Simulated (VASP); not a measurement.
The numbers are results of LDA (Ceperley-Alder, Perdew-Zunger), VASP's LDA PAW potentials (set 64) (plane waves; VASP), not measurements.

VASP ran on this input.

### INCAR
```
SYSTEM = AuZn
PREC = Accurate
ENCUT = 500
EDIFF = 1E-6
NELM = 100
ALGO = Normal
LREAL = .FALSE.
LASPH = .TRUE.
ISMEAR = 1
SIGMA = 0.1
LMAXMIX = 6
LWAVE = .FALSE.
LCHARG = .FALSE.
IBRION = 2
ISIF = 3
NSW = 40
EDIFFG = -0.02
PSTRESS = 100
```

### POSCAR
```
AuZn
1.0
  3.0448886534   0.0000000000   0.0000000000
  0.0000000000   3.0448886534   0.0000000000
  0.0000000000   0.0000000000   3.0448886534
Zn Au
1 1
Cartesian
  1.5224443267   1.5224443267   1.5224443267
  0.0000000000   0.0000000000   0.0000000000
```

KPOINTS:
```
Automatic mesh
0
G
  12 12 12
0 0 0
```

POTCAR, in this order: Zn Au (LDA.64 set). Program: vasp_std.

Unless said otherwise, spin-orbit coupling is left out, though it shifts the bands of the heavy elements here.

### Question
Predict the energy per atom (σ→0) and band gap (on the k-mesh).

### Answer

```json
{
 "energy per atom (σ→0)": "-3.357 eV/atom",
 "band gap (on the k-mesh)": "none (metal, semimetal or under 0.01 eV)"
}
```

OSZICAR:
```
...
DAV:   5    -0.729249044685E+01   -0.26598E-03   -0.26598E-03  3080   0.508E-01    0.115E+01
DAV:   6    -0.676773963235E+01    0.52475E+00   -0.16458E+00  2604   0.157E+01    0.688E+00
DAV:   7    -0.672584862146E+01    0.41891E-01   -0.48896E-02  3406   0.481E+00    0.334E+00
DAV:   8    -0.671456585026E+01    0.11283E-01   -0.91759E-03  2870   0.115E+00    0.137E-01
DAV:   9    -0.671456797589E+01   -0.21256E-05   -0.30719E-04  3062   0.302E-01    0.594E-02
DAV:  10    -0.671457223900E+01   -0.42631E-05   -0.26574E-05  3152   0.766E-02    0.191E-02
DAV:  11    -0.671457149783E+01    0.74117E-06   -0.34509E-06  2352   0.426E-02
   1 F= -.49525806E+01 E0= -.49524077E+01  d E =-.495258E+01
```

The compound is AuZn in the CsCl type structure. It was relaxed first under an external pressure of 10 GPa. F and E0 in the last line of OSZICAR include the pressure-volume term; the energy per atom doesn't. The electron count is odd and the run is not spin-polarised, which forces a metal.
